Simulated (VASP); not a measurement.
# Ca2GeN2 (P6/mmm) in VASP: single point with PBE

Aim: the single point of Ca2GeN2 with PBE.

Everything below comes from runs of VASP 6.6.1. Logs are shortened: lines on timing, memory, paths and dates and some standing lists are left out, and cuts for length are marked.

### Step 1. The cell of the first run

The structure is hexagonal, space group P6/mmm (No. 191). The conventional cell has a = 5.296 Å, b = 5.296 Å, c = 4.306 Å, α = 90.00°, β = 90.00°, γ = 120.00°. Ca (site symmetry -6m2) has 2 N at 2.15 Å within 2.8 Å. Ge (site symmetry 6/mmm) has 6 N at 3.06 Å and 12 Ca at 3.74 Å within 4.0 Å. N (site symmetry -6m2) has 2 Ca at 2.15 Å within 2.8 Å.

The cell was generated, and may not be a known phase.

### Step 2. Single point, PBE

Input file INCAR:

```
  PREC = Accurate
  ENCUT = 600
  EDIFF = 1E-6
  ISMEAR = 0
  SIGMA = 0.15
  LREAL = F
  LASPH = T
  NELM = 120
  ALGO = Normal
  ISIF = 2
  LWAVE = F
  LCHARG = F
  GGA = PE
  NBANDS = 30
  GGA_COMPAT = F
```

Input file KPOINTS:

```
regular mesh
0
Gamma
  3 3 3
```

Input file POSCAR:

```
Ca2GeN2
1.0
    5.2962746692      0.0000000027      0.0000000000
   -2.6481373370      4.5867084076      0.0000000000
    0.0000000000      0.0000000000      4.3055136898
Ca Ge N
2 1 2
Direct
    0.3333333333      0.6666666667      0.5000000000
    0.6666666667      0.3333333333      0.5000000000
    0.0000000000      0.0000000000      0.0000000000
    0.3333333333      0.6666666667      0.0000000000
    0.6666666667      0.3333333333      0.0000000000
```

Potentials or basis: VASP PAW PBE potentials, release 64 (Ca_sv, Ge_d, N).

Command:

```
$ cat potpaw_PBE.64/Ca_sv/POTCAR potpaw_PBE.64/Ge_d/POTCAR potpaw_PBE.64/N/POTCAR > POTCAR
$ mpirun -np 1 vasp_std > vasp.out
```

OUTCAR:

```text
PREC = Accurate
   ENCUT = 600
   EDIFF = 1E-6
   ISMEAR = 0
   LREAL = F
   LASPH = T
   NELM = 120
   ISIF = 2
   GGA = PE

 ion  position               nearest neighbor table
   1  0.333  0.667  0.500-   4 2.15   4 2.15   2 3.06   2 3.06   2 3.06
   2  0.667  0.333  0.500-   5 2.15   5 2.15   1 3.06   1 3.06   1 3.06
   3  0.000  0.000  0.000-
   4  0.333  0.667  0.000-   1 2.15   1 2.15
   5  0.667  0.333  0.000-   2 2.15   2 2.15

  LATTYP: Found a hexagonal cell.
 ALAT       =     5.2962746692
 C/A-ratio  =     0.8129324778

  Lattice vectors:

 A1 = (   5.2962746692,   0.0000000027,   0.0000000000)
 A2 = (  -2.6481373370,   4.5867084076,   0.0000000000)
 A3 = (   0.0000000000,   0.0000000000,   4.3055136898)

Analysis of symmetry for initial positions (statically):
=====================================================================
 Subroutine PRICEL returns:
 Original cell was already a primitive cell.

 Routine SETGRP: Setting up the symmetry group for a
 hexagonal supercell.

 Subroutine GETGRP returns: Found 24 space group operations
 (whereof 24 operations were pure point group operations)
 out of a pool of 24 trial point group operations.

The static configuration has the point symmetry D_6h.

Analysis of symmetry for dynamics (positions and initial velocities):
=====================================================================
 Subroutine PRICEL returns:
 Original cell was already a primitive cell.

 Routine SETGRP: Setting up the symmetry group for a
 hexagonal supercell.

 Subroutine GETGRP returns: Found 24 space group operations
 (whereof 24 operations were pure point group operations)
 out of a pool of 24 trial point group operations.

The dynamic configuration has the point symmetry D_6h.

 Subroutine INISYM returns: Found 24 space group operations
 (whereof 24 operations are pure point group operations),
 and found     1 'primitive' translations

----------------------------------------------------------------------------------------

                                     Primitive cell

  volume of cell :     104.5916

  direct lattice vectors                    reciprocal lattice vectors
     5.296274669  0.000000003  0.000000000     0.188811960  0.109010636  0.000000000
    -2.648137337  4.586708408  0.000000000    -0.000000000  0.218021272  0.000000000
     0.000000000  0.000000000  4.305513690     0.000000000  0.000000000  0.232260323

  length of vectors
     5.296274669  5.296274669  4.305513690     0.218021272  0.218021272  0.232260323

  position of ions in fractional coordinates (direct lattice)
     0.333333333  0.666666667  0.500000000
     0.666666667  0.333333333  0.500000000
     0.000000000  0.000000000  0.000000000
     0.333333333  0.666666667  0.000000000
     0.666666667  0.333333333  0.000000000

  ion indices of the primitive-cell ions
   primitive index   ion index
                 1           1
                 2           2
                 3           3
                 4           4
                 5           5

----------------------------------------------------------------------------------------

 KPOINTS: regular mesh

Automatic generation of k-mesh.
 Grid dimensions read from file:
 generate k-points for:    3    3    3

 Generating k-lattice:

  Cartesian coordinates                     Fractional coordinates (reciprocal lattice)
     0.062937320  0.036336879  0.000000000     0.333333333  0.000000000  0.000000000
    -0.000000000  0.072673757  0.000000000    -0.000000000  0.333333333  0.000000000
     0.000000000  0.000000000  0.077420108     0.000000000  0.000000000  0.333333333

  Length of vectors
     0.072673757  0.072673757  0.077420108

  Shift w.r.t. Gamma in fractional coordinates (k-lattice)
     0.000000000  0.000000000  0.000000000

 Subroutine IBZKPT returns following result:
 ===========================================

 Found      6 irreducible k-points:

 Following reciprocal coordinates:
            Coordinates               Weight
  0.000000  0.000000  0.000000      1.000000
  0.333333  0.000000  0.000000      6.000000
  0.333333  0.333333  0.000000      2.000000
  0.000000  0.000000  0.333333      2.000000
  0.333333  0.000000  0.333333     12.000000
  0.333333  0.333333  0.333333      4.000000
   k-points           NKPTS =      6   k-points in BZ     NKDIM =      6   number of bands    NBANDS=     30
   number of dos      NEDOS =    301   number of ions     NIONS =      5
   total plane-waves  NPLWV =  63504
   dimension x,y,z NGX =    42 NGY =   42 NGZ =   36
   dimension x,y,z NGXF=    84 NGYF=   84 NGZF=   72
   ions per type =               2   1   2
   NGX,Y,Z   is equivalent  to a cutoff of  13.18, 13.18, 13.90 a.u.
   NGXF,Y,Z  is equivalent  to a cutoff of  26.37, 26.37, 27.80 a.u.
 SYSTEM =  unknown system
   PREC   = accura    normal or accurate (medium, high low for compatibility)
   ISTART =      0    job   : 0-new  1-cont  2-samecut
   ICHARG =      2    charge: 1-file 2-atom 10-const
   ISPIN  =      1    spin polarized calculation?
   LNONCOLLINEAR =      F non collinear calculations
   LSORBIT =      F    spin-orbit coupling
   LASPH  =      T    aspherical Exc in radial PAW
   ENCUT  =  600.0 eV  44.10 Ry    6.64 a.u.  10.58 10.58  8.60*2*pi/ulx,y,z
   NELM   =    120;   NELMIN=  2; NELMDL= -5     # of ELM steps
   EDIFF  = 0.1E-05   stopping-criterion for ELM
   LREAL  =      F    real-space projection
   EDIFFG = 0.1E-04   stopping-criterion for IOM
   NSW    =      0    number of steps for IOM
   IBRION =     -1    ionic relax: 0-MD 1-quasi-New 2-CG
   NFREE  =      0    steps in history (QN), initial steepest desc. (CG)
   ISIF   =      2    stress and relaxation
   ISYM   =      2    0-nonsym 1-usesym 2-fastsym
   POTIM  = 0.5000    time-step for ionic-motion
   TEBEG  =    0.0;   TEEND  =   0.0 temperature during run
   PSTRESS=    0.0 pullay stress
   NELECT =      44.0000    total number of electrons
   NUPDOWN=      -1.0000    fix difference up-down
   EMIN   =  10.00;   EMAX   =-10.00  energy-range for DOS
   EFERMI =   0.00;   METHOD = LEGACY
   ISMEAR =     0;   SIGMA  =   0.15  broadening in eV -4-tet -1-fermi 0-gaus
   EFERMI_NEDOS =   21; number of points for ismear=-14 and -15
   IALGO  =     38    algorithm
   IMIX   =      4    mixing-type and parameters
     AMIX     =   0.40;   BMIX     =  1.00
     AMIX_MAG =   1.60;   BMIX_MAG =  1.00
  volume/ion in A,a.u.               =      20.92       141.16
  Fermi-wavevector in a.u.,A,eV,Ry     =   1.226667  2.318065 20.472865  1.504713
  Thomas-Fermi vector in A             =   2.361660
   LORBIT       =      0    0 simple, 1 ext, 2 COOP (PROOUT), +10 PAW based schemes
   GGA     = PE    functional components
   LHFCALC =     F    Hartree Fock is set to
   AEXX    =    0.0000 exact exchange contribution
   IVDW    =     0    specifies the selected vdW correction
   LEPSILON=     F    determine dielectric tensor
   LRPA    =     F    only Hartree local field effects (RPA)
 non-spin polarized calculation
 Gauss-broadening in eV      SIGMA  =   0.15
  energy-cutoff  :      600.00
  volume of cell :      104.59
 maximum number of plane-waves:      3521
 NGX is ok and might be reduce to    42
   NGX = 21   NGY = 21   NGZ = 17

 number of electron      44.0000002 magnetization

 Free energy of the ion-electron system (eV)
  ---------------------------------------------------
  ext. energy  EPLUGINS =         0.00000000
  ---------------------------------------------------
  free energy    TOTEN  =       -20.08149626 eV

  energy without entropy =      -20.02722867  energy(sigma->0) =      -20.05436246

 E-fermi :   2.7708     XC(G=0):  -9.2388

 val. band max:        2.6904082489   @ k =   0.3333   0.3333   0.0000
 cond. band min:       2.7980986774   @ k =   0.3333   0.0000   0.0000
 fundamental gap:      0.1076904285
 Fermi energy:         2.7708034698

 k-point     1 :       0.0000    0.0000    0.0000
  band No.  band energies     occupation
      1     -37.6638      2.00000
      2     -37.5238      2.00000
      3     -21.9715      2.00000
      4     -21.9715      2.00000
      5     -21.9163      2.00000
      6     -21.9163      2.00000
[... 22 lines left out ...]
     29       6.4026      0.00000
     30       6.4026      0.00000

 k-point     2 :       0.3333    0.0000    0.0000
  band No.  band energies     occupation
      1     -37.6345      2.00000
      2     -37.5537      2.00000
      3     -21.9715      2.00000
      4     -21.9714      2.00000
      5     -21.9164      2.00000
      6     -21.9163      2.00000
[... 22 lines left out ...]
     29       6.3544      0.00000
     30       6.7035      0.00000

 k-point     3 :       0.3333    0.3333    0.0000
  band No.  band energies     occupation
      1     -37.5942      2.00000
      2     -37.5942      2.00000
      3     -21.9714      2.00000
      4     -21.9714      2.00000
      5     -21.9164      2.00000
      6     -21.9164      2.00000
[... 22 lines left out ...]
     29       6.7887      0.00000
     30       6.7887      0.00000

 k-point     4 :       0.0000    0.0000    0.3333
  band No.  band energies     occupation
      1     -37.6614      2.00000
      2     -37.5218      2.00000
      3     -21.9714      2.00000
      4     -21.9714      2.00000
      5     -21.9168      2.00000
      6     -21.9168      2.00000
[... 22 lines left out ...]
     29       6.2604      0.00000
     30       6.2604      0.00000

 k-point     5 :       0.3333    0.0000    0.3333
  band No.  band energies     occupation
      1     -37.6322      2.00000
      2     -37.5516      2.00000
      3     -21.9715      2.00000
      4     -21.9713      2.00000
      5     -21.9168      2.00000
      6     -21.9168      2.00000
[... 22 lines left out ...]
     29       6.5992      0.00000
     30       7.8342      0.00000

 k-point     6 :       0.3333    0.3333    0.3333
  band No.  band energies     occupation
      1     -37.5921      2.00000
      2     -37.5921      2.00000
      3     -21.9714      2.00000
      4     -21.9714      2.00000
      5     -21.9168      2.00000
      6     -21.9168      2.00000
[... 22 lines left out ...]
     29       6.7810      0.00000
     30       6.7810      0.00000

------------------------ aborting loop because EDIFF is reached ----------------------------------------

  FORCE on cell =-STRESS in cart. coord.  units (eV):
  Direction    XX          YY          ZZ          XY          YZ          ZX
  --------------------------------------------------------------------------------------
  -------------------------------------------------------------------------------------
  Total       -0.2023561     -0.2023561      0.4538505      0.0000000      0.0000000      0.0000000
  in kB       -3.0997761     -3.0997761      6.9522729      0.0000000      0.0000000      0.0000000
  external PRESSURE =       0.2509069 kB  Pullay stress =       0.0000000 kB

 VOLUME and BASIS-vectors are now :
 -----------------------------------------------------------------------------
  energy-cutoff  :      600.00
  volume of cell :      104.59
      direct lattice vectors                 reciprocal lattice vectors
     5.296274669  0.000000003  0.000000000     0.188811960  0.109010636  0.000000000
    -2.648137337  4.586708408  0.000000000    -0.000000000  0.218021272  0.000000000
     0.000000000  0.000000000  4.305513690     0.000000000  0.000000000  0.232260323

 POSITION                                       TOTAL-FORCE (eV/Angst)
 -----------------------------------------------------------------------------------
     -0.00000      3.05781      2.15276        -0.000000      0.000000      0.000000
      2.64814      1.52890      2.15276         0.000000     -0.000000      0.000000
      0.00000      0.00000      0.00000        -0.000000     -0.000000      0.000000
     -0.00000      3.05781      0.00000         0.000000     -0.000000      0.000000
      2.64814      1.52890      0.00000        -0.000000     -0.000000      0.000000
 -----------------------------------------------------------------------------------
    total drift:                               -0.000000      0.000000      0.000000

  FREE ENERGIE OF THE ION-ELECTRON SYSTEM (eV)
  ---------------------------------------------------
  free  energy   TOTEN  =       -20.0814962571 eV

  energy  without entropy=      -20.0272286687  energy(sigma->0) =      -20.05436246
```

Run time: 39 s. Hardware: 1 thread of Intel Xeon 8481C, shared host; peak memory 0.25 GiB.

Results:

| Property | Result |
| --- | --- |
| Free energy | -20.0815 eV |
| Pressure | 0.0 GPa |
| Band gap on the k mesh | zero (bands 22 and 23 overlap by 1.70 eV) |

Levels at points of the mesh, in eV from the Fermi level:
```tsv
k point	band 17	band 18	band 19	band 20	band 21	band 22	band 23	band 24	band 25	band 26
(0.00, 0.00, 0.00)	-1.65	-1.65	-1.54	-1.54	-0.73	0.35	0.65	1.83	2.07	2.07
```

Caveat: the k points lie up to 0.49 Å⁻¹ apart, too coarse for converged energies and pressures of a metal.

The gap in the log of VASP goes by the Fermi energy; the results here count the filled bands.